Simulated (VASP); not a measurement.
Input:

```
CELL_PARAMETERS angstrom
      2.77879     0.00000     0.00000
      0.00000     2.77879     0.00000
      0.00000     0.00000     3.68234
ATOMIC_POSITIONS crystal
  Cu 0.00000 0.00000 0.00000
  Au 0.50000 0.50000 0.50000
```

Calculation: PBEsol GGA, VASP's PBE PAW potentials (set 64) (plane waves; VASP). Numerical set-up: 500 eV cut-off, 13×13×10 Γ-centred mesh, first-order Methfessel-Paxton smearing of 0.10 eV, potentials Cu Au.

Energy and stress use the plane-wave basis of the starting cell.

Question: The ions, cell shape and volume at an external pressure of 5.0 GPa are relaxed. Which structure does the run end with?

Answer: 
```
CELL_PARAMETERS angstrom
      2.75595     0.00000     0.00000
      0.00000     2.75595     0.00000
      0.00000     0.00000     3.64458
ATOMIC_POSITIONS crystal
  Cu 0.00000 0.00000 0.00000
  Au 0.50000 0.50000 0.50000
```
Space group P4/mmm (123), at a tolerance of 0.03 Å.

Question: How do energy and volume change from the first to the last step?

Answer: The energy (σ→0) changes by +5.8 meV/atom and the volume by -2.6 %, in 5 ionic steps.

The compound is CuAu in the L1_0 structure. This run relaxes it under an external pressure of 5 GPa. Symmetry was kept, so distortions that lower it aren't found.
